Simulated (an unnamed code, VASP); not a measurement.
# Cross-check of LaGaS3 between VASP and the unnamed code

Aim: how closely do two programs agree when they are given the same cell, functional and k mesh? The cell is generated by rule, not measured, and may not be a known phase. The cell is taken from a series of runs on this material, whose earlier steps may have relaxed, scaled, displaced or heated it; both programs get it as it stands.

Method: plane waves, with VASP 6.6.1 beside it; PBEsol, in the unnamed code.

The structure was built from a prototype and need not be the compound's stable phase.

### 1. The structure

Symmetry: Pm-3m, No. 221, cubic system. The conventional cell has a = 4.679 Å, b = 4.679 Å, c = 4.679 Å, α = 90.00°, β = 90.00°, γ = 90.00°. Nearest to La lie 12 S at 3.31 Å. Ga has 6 S at 2.34 Å nearest. Nearest to S lie 2 Ga at 2.34 Å and 4 La at 3.31 Å. Farther neighbours and most contacts between anions are not listed.

### 2. VASP: zone-centre phonons, PBEsol

Second derivatives magnify differences that forces hide, and they need a tight electronic threshold.

Lines of VASP's logs that name or quote its potential files are left out.

Contents of INCAR:

```
SYSTEM = LaGaS3
PREC = Accurate
ENCUT = 500
EDIFF = 1E-08
NELM = 200
ISMEAR = 1
SIGMA = 0.2
LREAL = .FALSE.
ALGO = Normal
GGA = PS
NBANDS = 27
LASPH = .TRUE.
LORBIT = 11
LWAVE = .FALSE.
LCHARG = .FALSE.
ISIF = 2
IBRION = 8
GGA_COMPAT = .FALSE.
LMAXMIX = 6
KPAR = 2
```

Contents of POSCAR:

```
LaGaS3
1.0
    4.6785878409      0.0000000000      0.0000000000
    0.0000000000      4.6785878409      0.0000000000
    0.0000000000      0.0000000000      4.6785878409
La Ga S
1 1 3
Direct
    0.0000000000      0.0000000000      0.0000000000
    0.5000000000      0.5000000000      0.5000000000
    0.5000000000      0.5000000000      0.0000000000
    0.5000000000      0.0000000000      0.5000000000
    0.0000000000      0.5000000000      0.5000000000
```

Contents of KPOINTS:

```
Automatic mesh
0
Gamma
8 8 8
0 0 0
```

PAW data sets: La, Ga_d and S (PBE family, release 64).

On the command line:

```console
> mpirun -np 2 vasp_std
```

Numbers of over 12 decimals in the logs are rounded to 6 here.

The log of the run:

```text
[banner, memory and clock lines left out]
running    2 mpi-ranks, on    1 nodes
 distrk:  each k-point on    1 cores,    2 groups
 distr:  one band on    1 cores,    1 groups

 POSCAR found type information on POSCAR LaGaS
 POSCAR found :  3 types and       5 ions
|                                                                             |
|               ----> ADVICE to this user running VASP <----                  |
|                                                                             |
|     You enforced a specific xc type in the INCAR file but a different       |
|     [... a line on the potential file left out ...]
|     I HOPE YOU KNOW WHAT YOU ARE DOING!                                     |
|                                                                             |

 LDA part: xc-table for (Slater+PW92), standard interpolation
 POSCAR, INCAR and KPOINTS ok, starting setup
 FFT: planning ... GRIDC
 FFT: planning ... GRID_SOFT
 FFT: planning ... GRID
 WAVECAR not read
 entering main loop
       N       E                     dE             d eps       ncg     rms          rms(c)
DAV:   1     0.357089050690E+03    0.35709E+03   -0.17232E+04  1946   0.218E+03
DAV:   2     0.481066978011E+02   -0.30898E+03   -0.29459E+03  2205   0.396E+02
DAV:   3    -0.202708394841E+02   -0.68378E+02   -0.65035E+02  2607   0.170E+02
DAV:   4    -0.279921999951E+02   -0.77214E+01   -0.75770E+01  3153   0.540E+01
DAV:   5    -0.283753404104E+02   -0.38314E+00   -0.38245E+00  3020   0.102E+01    0.103E+01
DAV:   6    -0.275431902535E+02    0.83215E+00   -0.32225E+00  3612   0.273E+01    0.687E+00
DAV:   7    -0.275133595092E+02    0.29831E-01   -0.55311E-01  2838   0.417E+00    0.313E+00
DAV:   8    -0.275139578996E+02   -0.59839E-03   -0.10952E-01  3276   0.398E+00    0.556E-01
DAV:   9    -0.275140446161E+02   -0.86716E-04   -0.30785E-02  3428   0.212E+00    0.280E-01
DAV:  10    -0.275133441018E+02    0.70051E-03   -0.37243E-03  3340   0.512E-01    0.879E-02
DAV:  11    -0.275134864286E+02   -0.14233E-03   -0.16250E-03  3273   0.247E-01    0.619E-02
DAV:  12    -0.275134821558E+02    0.42728E-05   -0.17412E-04  3276   0.773E-02    0.213E-02
DAV:  13    -0.275134937844E+02   -0.11629E-04   -0.43527E-05  3324   0.368E-02    0.217E-02
DAV:  14    -0.275134903391E+02    0.34453E-05   -0.29043E-05  3364   0.285E-02    0.423E-03
DAV:  15    -0.275134905332E+02   -0.19407E-06   -0.27951E-06  3220   0.106E-02    0.405E-03
DAV:  16    -0.275134905387E+02   -0.55293E-08   -0.10929E-07  3180   0.196E-03    0.106E-03
DAV:  17    -0.275134904429E+02    0.95843E-07   -0.17224E-07  2908   0.201E-03    0.949E-04
DAV:  18    -0.275134904449E+02   -0.20373E-08   -0.18676E-08  2812   0.106E-03
   1 F= -.27513490E+02 E0= -.27514796E+02  d E =0.391768E-02
 Linear response reoptimize wavefunctions to high precision
DAV:   1    -0.275134904425E+02    0.23560E-08   -0.18965E-09  2260   0.356E-04
DAV:   2    -0.275134904426E+02   -0.48658E-10   -0.27424E-10  1900   0.150E-04
 Linear response DOF=           4
 Linear response progress:
  Degree of freedom:   1/  4
       N       E                     dE             d eps       ncg     rms          rms(c)
RMM:   1    -0.278342526230E+00   -0.27834E+00   -0.97308E-02  6133   0.106E+01
RMM:   2    -0.271124659328E+00    0.72179E-02   -0.65839E-02  7723   0.157E+00    0.748E-02
RMM:   3    -0.271668386549E+00   -0.54373E-03   -0.28688E-02  9157   0.711E-01    0.521E-02
RMM:   4    -0.272560001621E+00   -0.89162E-03   -0.11517E-02  9940   0.333E-01    0.506E-02
RMM:   5    -0.273623078788E+00   -0.10631E-02   -0.91037E-03 10019   0.224E-01    0.340E-02
RMM:   6    -0.274637514898E+00   -0.10144E-02   -0.56755E-03 10341   0.167E-01    0.212E-02
RMM:   7    -0.275111368117E+00   -0.47385E-03   -0.51674E-03 10462   0.121E-01    0.258E-02
RMM:   8    -0.275596627244E+00   -0.48526E-03   -0.23964E-03 10636   0.102E-01    0.209E-02
RMM:   9    -0.276065019666E+00   -0.46839E-03   -0.18213E-03 10334   0.955E-02    0.104E-02
RMM:  10    -0.276341034983E+00   -0.27602E-03   -0.10445E-03 10597   0.663E-02    0.600E-03
RMM:  11    -0.276393605592E+00   -0.52571E-04   -0.72986E-04 10117   0.480E-02    0.762E-03
RMM:  12    -0.276471288493E+00   -0.77683E-04   -0.35445E-04 10554   0.357E-02    0.741E-03
RMM:  13    -0.276488210821E+00   -0.16922E-04   -0.24577E-04  9977   0.262E-02    0.102E-02
RMM:  14    -0.276500294454E+00   -0.12084E-04   -0.11482E-04 10068   0.255E-02    0.146E-02
[...]
RMM:  23    -0.276767851238E+00   -0.21591E-04   -0.34563E-06 10066   0.667E-03    0.349E-04
RMM:  24    -0.276775669900E+00   -0.78187E-05   -0.26206E-06  9891   0.596E-03    0.660E-04
RMM:  25    -0.276781961812E+00   -0.62919E-05   -0.17833E-06  9865   0.559E-03    0.943E-04
RMM:  26    -0.276780332747E+00    0.16291E-05   -0.16028E-06  9577   0.525E-03    0.785E-04
RMM:  27    -0.276775350258E+00    0.49825E-05   -0.10530E-06  9799   0.504E-03    0.445E-04
RMM:  28    -0.276775246134E+00    0.10412E-06   -0.12916E-06  9700   0.486E-03    0.408E-04
RMM:  29    -0.276774899717E+00    0.34642E-06   -0.98521E-07  9773   0.470E-03    0.362E-04
RMM:  30    -0.276775561810E+00   -0.66209E-06   -0.11637E-06  9813   0.460E-03    0.377E-04
 first order change of Fermi-energy  -0.12876E-03
 force on displaced ion       1 direction 1 :   1.002  -0.000  -0.000
 Linear response progress:
  Degree of freedom:   2/  4
       N       E                     dE             d eps       ncg     rms          rms(c)
RMM:   1    -0.167264952804E+00   -0.16726E+00    0.24854E-01  5712   0.751E+00
RMM:   2    -0.167216086273E+00    0.48867E-04   -0.40759E-02  8331   0.979E-01    0.135E-01
RMM:   3    -0.167411999371E+00   -0.19591E-03   -0.70189E-03  9205   0.284E-01    0.112E-01
RMM:   4    -0.167438323078E+00   -0.26324E-04   -0.78908E-04  9231   0.104E-01    0.945E-02
RMM:   5    -0.167514671713E+00   -0.76349E-04   -0.13428E-03  9268   0.146E-01    0.463E-02
RMM:   6    -0.167369226549E+00    0.14545E-03   -0.14461E-04  8707   0.550E-02    0.115E-02
RMM:   7    -0.167287640010E+00    0.81587E-04   -0.19658E-04  9437   0.534E-02    0.134E-02
RMM:   8    -0.167328637433E+00   -0.40997E-04   -0.46671E-05  8826   0.282E-02    0.226E-03
RMM:   9    -0.167340901034E+00   -0.12264E-04   -0.15357E-05  9427   0.153E-02    0.440E-03
RMM:  10    -0.167320225229E+00    0.20676E-04   -0.54237E-06  8817   0.104E-02    0.991E-04
RMM:  11    -0.167317846119E+00    0.23791E-05   -0.19250E-06  9447   0.568E-03    0.195E-04
RMM:  12    -0.167318172873E+00   -0.32675E-06   -0.82602E-07  9270   0.391E-03    0.168E-04
RMM:  13    -0.167317165356E+00    0.10075E-05   -0.47450E-07  9276   0.338E-03    0.244E-04
RMM:  14    -0.167318410450E+00   -0.12451E-05   -0.36907E-07  9001   0.315E-03    0.643E-05
RMM:  15    -0.167318240461E+00    0.16999E-06   -0.24457E-07  9195   0.284E-03    0.701E-05
RMM:  16    -0.167318253431E+00   -0.12970E-07   -0.15506E-07  9021   0.283E-03    0.686E-05
RMM:  17    -0.167318400349E+00   -0.14692E-06   -0.13532E-07  9212   0.276E-03    0.658E-05
 first order change of Fermi-energy   0.12290E-03
 force on displaced ion       2 direction 1 :  -5.261   0.000  -0.000
 Linear response progress:
  Degree of freedom:   3/  4
       N       E                     dE             d eps       ncg     rms          rms(c)
RMM:   1    -0.120854932033E+00   -0.12085E+00   -0.62582E-02 16259   0.137E+00
RMM:   2    -0.112260884049E+00    0.85940E-02   -0.18058E-02 14333   0.601E-01    0.719E-02
RMM:   3    -0.112972630246E+00   -0.71175E-03   -0.33613E-03 15283   0.197E-01    0.371E-02
RMM:   4    -0.113483643692E+00   -0.51101E-03   -0.78643E-04 15025   0.972E-02    0.207E-02
RMM:   5    -0.113665003123E+00   -0.18136E-03   -0.30784E-04 16477   0.484E-02    0.142E-02
RMM:   6    -0.113707084669E+00   -0.42082E-04   -0.13737E-04 16677   0.312E-02    0.223E-03
RMM:   7    -0.113765028950E+00   -0.57944E-04   -0.82566E-05 16259   0.220E-02    0.209E-03
RMM:   8    -0.113770834775E+00   -0.58058E-05   -0.47566E-05 17438   0.156E-02    0.105E-03
RMM:   9    -0.113781329117E+00   -0.10494E-04   -0.33447E-05 16734   0.126E-02    0.904E-04
RMM:  10    -0.113796514376E+00   -0.15185E-04   -0.20653E-05 16747   0.110E-02    0.465E-04
RMM:  11    -0.113801012643E+00   -0.44983E-05   -0.15889E-05 16720   0.950E-03    0.401E-04
RMM:  12    -0.113792098368E+00    0.89143E-05   -0.10786E-05 16005   0.867E-03    0.692E-04
RMM:  13    -0.113794881563E+00   -0.27832E-05   -0.83209E-06 16487   0.737E-03    0.743E-04
RMM:  14    -0.113798615212E+00   -0.37336E-05   -0.62940E-06 16163   0.686E-03    0.701E-04
RMM:  15    -0.113800653712E+00   -0.20385E-05   -0.48071E-06 16584   0.629E-03    0.683E-04
 first order change of Fermi-energy   0.89955E-04
 force on displaced ion       3 direction 1 :   0.462   0.000   0.000
 Linear response progress:
  Degree of freedom:   4/  4
       N       E                     dE             d eps       ncg     rms          rms(c)
RMM:   1    -0.132453513641E+00   -0.13245E+00   -0.12398E-01  9505   0.173E+00
RMM:   2    -0.113734371400E+00    0.18719E-01   -0.28259E-02  8628   0.747E-01    0.227E-01
RMM:   3    -0.114737552996E+00   -0.10032E-02   -0.39071E-03  9019   0.233E-01    0.930E-02
RMM:   4    -0.115386562310E+00   -0.64901E-03   -0.99449E-04  9034   0.110E-01    0.189E-02
RMM:   5    -0.115442011363E+00   -0.55449E-04   -0.16585E-04  9748   0.393E-02    0.132E-02
RMM:   6    -0.115475184361E+00   -0.33173E-04   -0.48139E-05  9155   0.234E-02    0.304E-03
RMM:   7    -0.115503596456E+00   -0.28412E-04   -0.16902E-05  9394   0.116E-02    0.352E-03
RMM:   8    -0.115513253723E+00   -0.96573E-05   -0.76405E-06  9638   0.705E-03    0.686E-04
RMM:   9    -0.115510973546E+00    0.22802E-05   -0.40467E-06  9218   0.520E-03    0.782E-04
RMM:  10    -0.115514132101E+00   -0.31586E-05   -0.27527E-06  9315   0.441E-03    0.406E-04
RMM:  11    -0.115515635709E+00   -0.15036E-05   -0.17019E-06  9230   0.401E-03    0.106E-04
RMM:  12    -0.115514167268E+00    0.14684E-05   -0.13215E-06  9343   0.375E-03    0.191E-04
RMM:  13    -0.115514478957E+00   -0.31169E-06   -0.10354E-06  9317   0.362E-03    0.198E-04
RMM:  14    -0.115514608282E+00   -0.12933E-06   -0.10534E-06  9402   0.352E-03    0.204E-04
[...]
RMM:  20    -0.115516274810E+00   -0.20061E-06   -0.52378E-07  9688   0.325E-03    0.677E-05
RMM:  21    -0.115516246158E+00    0.28652E-07   -0.39283E-07  9556   0.325E-03    0.913E-05
RMM:  22    -0.115516490768E+00   -0.24461E-06   -0.67572E-07  9805   0.322E-03    0.497E-05
RMM:  23    -0.115516491351E+00   -0.58294E-09   -0.64712E-07  9705   0.322E-03    0.597E-05
RMM:  24    -0.115516475830E+00    0.15521E-07   -0.61293E-07  9788   0.319E-03    0.735E-05
RMM:  25    -0.115516496157E+00   -0.20326E-07   -0.58820E-07  9752   0.320E-03    0.768E-05
RMM:  26    -0.115516502604E+00   -0.64469E-08   -0.69214E-07  9877   0.318E-03    0.797E-05
RMM:  27    -0.115516529288E+00   -0.26685E-07   -0.65179E-07  9866   0.319E-03    0.791E-05
 first order change of Fermi-energy  -0.34017E-03
 force on displaced ion       3 direction 3 :   0.000   0.000 -11.835
 Linear response finished
```

(Continued in part 2 of 3.)

[Lines on the potential files, build, host, timing and source positions are cut from VASP's logs without a mark.]

[Logs are printed without paths, hosts, clocks, repeated set-up lines and the standing remarks that a program may print on its own settings, such as how far it seeks lower states.]

[Hosts, paths, dates, database ids (printed as entryN), source tags and the programs' standing remarks are cut or masked in the printed files.]

[VASP runs that did not converge can be left out without a line of their own.]
